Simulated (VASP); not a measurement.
# Rb2ClF (R-3m) in VASP: notebook, part 2 of 2

VASP 6.6.1. Earlier steps stand in the parts before.

## (3) Single point, PBE

File INCAR:

```
SYSTEM = Rb2ClF
PREC = Accurate ; ENCUT = 600
EDIFF = 1E-6 ; ISMEAR = 0
SIGMA = 0.01 ; LREAL = .False.
LASPH = .True. ; NELM = 120
ALGO = Normal ; ISIF = 2
LWAVE = .False. ; LCHARG = .False.
GGA = PE ; NBANDS = 24
GGA_COMPAT = .False.
```

File KPOINTS:

```
Automatic mesh
0
Gamma
  4 4 4
  0 0 0
```

File POSCAR:

```
Rb2ClF
1.0
    2.1475516511      1.2398895239      7.1333828171
   -2.1475516511      1.2398895239      7.1333828171
    0.0000000000     -2.4797790478      7.1333828171
F Cl Rb
1 1 2
Direct
    1.0000000000      0.0000000000      0.0000000000
    0.5000000000      0.5000000000      0.5000000000
    0.2633912842      0.2633912842      0.2633912842
    0.7366087158      0.7366087158      0.7366087158
```

Potentials or basis: VASP PAW PBE potentials, release 64 (F, Cl, Rb_sv).

Launch:

```
$ cat potpaw_PBE.64/F/POTCAR potpaw_PBE.64/Cl/POTCAR potpaw_PBE.64/Rb_sv/POTCAR > POTCAR
$ mpirun -np 1 vasp_std > vasp.out
```

OUTCAR:

```text
SYSTEM = Rb2ClF
   PREC = Accurate
   ENCUT = 600
   EDIFF = 1E-6
   ISMEAR = 0
   LREAL = .False.
   LASPH = .True.
   NELM = 120
   ISIF = 2
   GGA = PE

 ion  position               nearest neighbor table
   1  0.000  0.000  0.000-   4 2.90   4 2.90   3 2.90   3 2.90   4 2.90   3 2.90
   2  0.500  0.500  0.500-   3 3.23   3 3.23   4 3.23   4 3.23   3 3.23   4 3.23
   3  0.263  0.263  0.263-   1 2.90   1 2.90   1 2.90   2 3.23   2 3.23   2 3.23   4 3.89   4 3.89
                             4 3.89   4 4.83   4 4.83   4 4.83   4 5.79   4 5.79   4 5.79
   4  0.737  0.737  0.737-   1 2.90   1 2.90   1 2.90   2 3.23   2 3.23   2 3.23   3 3.89   3 3.89
                             3 3.89   3 4.83   3 4.83   3 4.83   3 5.79   3 5.79   3 5.79

[... 539 lines left out ...]
  -------------------------------------------------------------------------------------
  Total        0.7029825      0.7029825      0.6994318     -0.0000000     -0.0000000      0.0000000
  in kB        9.8828386      9.8828386      9.8329218     -0.0000000     -0.0000000      0.0000000
  external PRESSURE =       9.8661997 kB  Pullay stress =       0.0000000 kB

 VOLUME and BASIS-vectors are now :
 -----------------------------------------------------------------------------
  energy-cutoff  :      600.00
  volume of cell :      113.97
      direct lattice vectors                 reciprocal lattice vectors
     2.147551651  1.239889524  7.133382817     0.232823271  0.134420578  0.046728648
    -2.147551651  1.239889524  7.133382817    -0.232823271  0.134420578  0.046728648
     0.000000000 -2.479779048  7.133382817     0.000000000 -0.268841156  0.046728648

 POSITION                                       TOTAL-FORCE (eV/Angst)
 -----------------------------------------------------------------------------------
      0.00000      0.00000      0.00000         0.000000     -0.000000      0.000000
      0.00000      0.00000     10.70007         0.000000      0.000000      0.000000
      0.00000      0.00000      5.63661         0.000000     -0.000000     -0.092645
      0.00000      0.00000     15.76354         0.000000     -0.000000      0.092645
 -----------------------------------------------------------------------------------
    total drift:                               -0.000000     -0.000000     -0.000000

  FREE ENERGIE OF THE ION-ELECTRON SYSTEM (eV)
  ---------------------------------------------------
  free  energy   TOTEN  =       -14.5901418828 eV

  energy  without entropy=      -14.5901418828  energy(sigma->0) =      -14.59014188
```

OSZICAR:

```text
N       E                     dE             d eps       ncg     rms          rms(c)
DAV:   1     0.206422319784E+03    0.20642E+03   -0.15410E+04   624   0.130E+03
DAV:   2    -0.414689777011E+01   -0.21057E+03   -0.20036E+03   928   0.253E+02
DAV:   3    -0.162215864581E+02   -0.12075E+02   -0.12020E+02   880   0.610E+01
DAV:   4    -0.164565529330E+02   -0.23497E+00   -0.23483E+00   936   0.755E+00
DAV:   5    -0.164589450934E+02   -0.23922E-02   -0.23920E-02   856   0.811E-01    0.728E+00
DAV:   6    -0.146427015515E+02    0.18162E+01   -0.57040E+00   840   0.156E+01    0.438E+00
DAV:   7    -0.145966302684E+02    0.46071E-01   -0.49903E-01   904   0.383E+00    0.268E+00
DAV:   8    -0.145846780990E+02    0.11952E-01   -0.11744E-01   672   0.220E+00    0.611E-01
DAV:   9    -0.145884774104E+02   -0.37993E-02   -0.29601E-02   816   0.951E-01    0.205E-01
DAV:  10    -0.145893868923E+02   -0.90948E-03   -0.52578E-03   768   0.385E-01    0.104E-01
DAV:  11    -0.145901186054E+02   -0.73171E-03   -0.19369E-03   712   0.239E-01    0.516E-02
DAV:  12    -0.145901274367E+02   -0.88313E-05   -0.26723E-04   816   0.939E-02    0.705E-03
DAV:  13    -0.145901402957E+02   -0.12859E-04   -0.23627E-05   752   0.301E-02    0.232E-03
DAV:  14    -0.145901415866E+02   -0.12909E-05   -0.21841E-06   712   0.805E-03    0.142E-03
DAV:  15    -0.145901418828E+02   -0.29614E-06   -0.47755E-07   576   0.513E-03
   1 F= -.14590142E+02 E0= -.14590142E+02  d E =-.490286E-46
```

stdout:

```text
POSCAR found type information on POSCAR F ClRb
 POSCAR found :  3 types and       4 ions
 scaLAPACK will be used
 LDA part: xc-table for (Slater+PW92), standard interpolation
 POSCAR, INCAR and KPOINTS ok, starting setup
 FFT: planning ... GRIDC
 FFT: planning ... GRID_SOFT
 FFT: planning ... GRID
 WAVECAR not read
 entering main loop
```

Wall time 4.4 min (1 thread of Intel Xeon 8259CL, shared host); peak memory 0.49 GiB.

What came out:

```
Free energy            : -14.5901 eV
Pressure               : 1.0 GPa
Largest force          : 0.093 eV/Å
Band gap on the k mesh : 4.88 eV
```

Forces on the atoms (eV/Å):
```
F    0.000  0.000  0.000
Cl   0.000  0.000  0.000
Rb   0.000  0.000 -0.093
Rb   0.000  0.000  0.093
```

Levels at points of the mesh, in eV from the valence-band top:
```
           k point  band 14  band 15  band 16  band 17  band 18  band 19
(0.00, 0.00, 0.00)    -0.39     0.00     0.00     4.88     7.43     7.80
(0.50, 0.00, 0.00)    -0.68    -0.44    -0.16     6.86     7.34     7.77
(0.50, 0.50, 0.00)    -0.55    -0.38    -0.14     6.32     7.56     8.25
(0.50, 0.50, 0.50)    -0.68    -0.03    -0.03     6.16     6.35     7.19
```

Caveat: the k points lie up to 0.43 Å⁻¹ apart.
